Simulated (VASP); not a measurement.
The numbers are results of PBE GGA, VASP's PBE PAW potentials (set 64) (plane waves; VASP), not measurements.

A VASP calculation is set up with these files.

File KPOINTS:
```
K-points
0
Gamma
  7 7 7
0 0 0
```

### INCAR
```
SYSTEM = MnPt3
PREC = Accurate
ENCUT = 400
EDIFF = 1E-6
NELM = 100
ALGO = Normal
LREAL = .FALSE.
LASPH = .TRUE.
ISMEAR = 1
SIGMA = 0.1
GGA = PE
LMAXMIX = 6
ISPIN = 2
LORBIT = 10
LWAVE = .FALSE.
LCHARG = .FALSE.
ISIF = 2
```

### POSCAR
```
MnPt3
3.910960
  1.0000000000   0.0000000000   0.0000000000
  0.0000000000   1.0000000000   0.0000000000
  0.0000000000   0.0000000000   1.0000000000
Mn Pt
1 3
Cartesian
  0.0000000000   0.0000000000   0.0000000000
  0.0000000000   0.5000000000   0.5000000000
  0.5000000000   0.0000000000   0.5000000000
  0.5000000000   0.5000000000   0.0000000000
```

POTCAR, in this order: Mn_pv Pt (PBE.64 set). Program: vasp_std. The INCAR's line for the spin-polarised start is left out here.

The run wrote:

**OSZICAR**
```
       N       E                     dE             d eps       ncg     rms          rms(c)
DAV:   1     0.309931205442E+03    0.30993E+03   -0.19713E+04  2296   0.138E+03
DAV:   2    -0.140820839540E+02   -0.32401E+03   -0.31013E+03  2318   0.369E+02
DAV:   3    -0.305067549944E+02   -0.16425E+02   -0.15454E+02  2421   0.840E+01
DAV:   4    -0.308898756535E+02   -0.38312E+00   -0.38069E+00  2308   0.126E+01
DAV:   5    -0.308967740676E+02   -0.68984E-02   -0.68953E-02  2315   0.179E+00    0.242E+01
DAV:   6    -0.364838076611E+02   -0.55870E+01   -0.67027E+01  2403   0.600E+01    0.406E+01
DAV:   7    -0.285521602249E+02    0.79316E+01   -0.36171E+01  2549   0.765E+01    0.136E+01
DAV:   8    -0.284860262223E+02    0.66134E-01   -0.26103E+00  2187   0.117E+01    0.668E+00
DAV:   9    -0.287051257255E+02   -0.21910E+00   -0.36785E-01  2669   0.498E+00    0.343E+00
DAV:  10    -0.287111538819E+02   -0.60282E-02   -0.26501E-02  2306   0.144E+00    0.161E+00
DAV:  11    -0.287102103073E+02    0.94357E-03   -0.29142E-02  2475   0.122E+00    0.665E-01
DAV:  12    -0.287125397158E+02   -0.23294E-02   -0.21144E-03  2320   0.463E-01    0.227E-01
DAV:  13    -0.287125428748E+02   -0.31590E-05   -0.24487E-04  2419   0.148E-01    0.111E-01
DAV:  14    -0.287125551113E+02   -0.12237E-04   -0.66923E-05  2560   0.768E-02    0.423E-02
DAV:  15    -0.287125518765E+02    0.32348E-05   -0.25873E-05  2565   0.379E-02    0.126E-02
DAV:  16    -0.287125502711E+02    0.16054E-05   -0.51935E-06  2081   0.224E-02    0.451E-03
DAV:  17    -0.287125504138E+02   -0.14269E-06   -0.42054E-07  1089   0.617E-03
   1 F= -.28712550E+02 E0= -.28712691E+02  d E =0.421998E-03  mag=     4.2922
```

**OUTCAR**
```
------------------------ aborting loop because EDIFF is reached ----------------------------------------
  FORCE on cell =-STRESS in cart. coord.  units (eV):
  Direction    XX          YY          ZZ          XY          YZ          ZX
  --------------------------------------------------------------------------------------
  Total        0.7878414      0.7878414      0.7878414     -0.0000000      0.0000000     -0.0000000
  in kB       21.1008157     21.1008157     21.1008157     -0.0000000      0.0000000     -0.0000000
  external PRESSURE =      21.1008157 kB  Pullay stress =       0.0000000 kB
  volume of cell :       59.82
      direct lattice vectors                 reciprocal lattice vectors
     3.910960000  0.000000000  0.000000000     0.255691697  0.000000000  0.000000000
     0.000000000  3.910960000  0.000000000     0.000000000  0.255691697  0.000000000
     0.000000000  0.000000000  3.910960000     0.000000000  0.000000000  0.255691697
 POSITION                                       TOTAL-FORCE (eV/Angst)
 -----------------------------------------------------------------------------------
      0.00000      0.00000      0.00000         0.000000      0.000000      0.000000
      0.00000      1.95548      1.95548         0.000000      0.000000      0.000000
      1.95548      0.00000      1.95548         0.000000      0.000000      0.000000
      1.95548      1.95548      0.00000         0.000000      0.000000      0.000000
 -----------------------------------------------------------------------------------
    total drift:                                0.000000      0.000000      0.000000
  FREE ENERGIE OF THE ION-ELECTRON SYSTEM (eV)
  ---------------------------------------------------
  free  energy   TOTEN  =       -28.7125504138 eV

  energy  without entropy=      -28.7129724117  energy(sigma->0) =      -28.71269108

 total charge

# of ion       s       p       d       tot
------------------------------------------
    1        0.287   6.241   4.951  11.479
    2        0.669   0.614   8.043   9.326
    3        0.669   0.614   8.043   9.326
    4        0.669   0.614   8.043   9.326
--------------------------------------------------
tot          2.295   8.083  29.079  39.457

 magnetization (x)

# of ion       s       p       d       tot
------------------------------------------
    1        0.018   0.030   3.714   3.762
    2       -0.021  -0.035   0.191   0.135
    3       -0.021  -0.035   0.191   0.135
    4       -0.021  -0.035   0.191   0.135
--------------------------------------------------
tot         -0.045  -0.075   4.288   4.168
```
(Selected blocks of OUTCAR.)

The run has a spin-polarised start. Other spin orders were not tried in this run.

The structure comes from a computed database's MnPt3 entry (Pm-3m); how it stands against other phases isn't given here. The cell was not relaxed at this level.
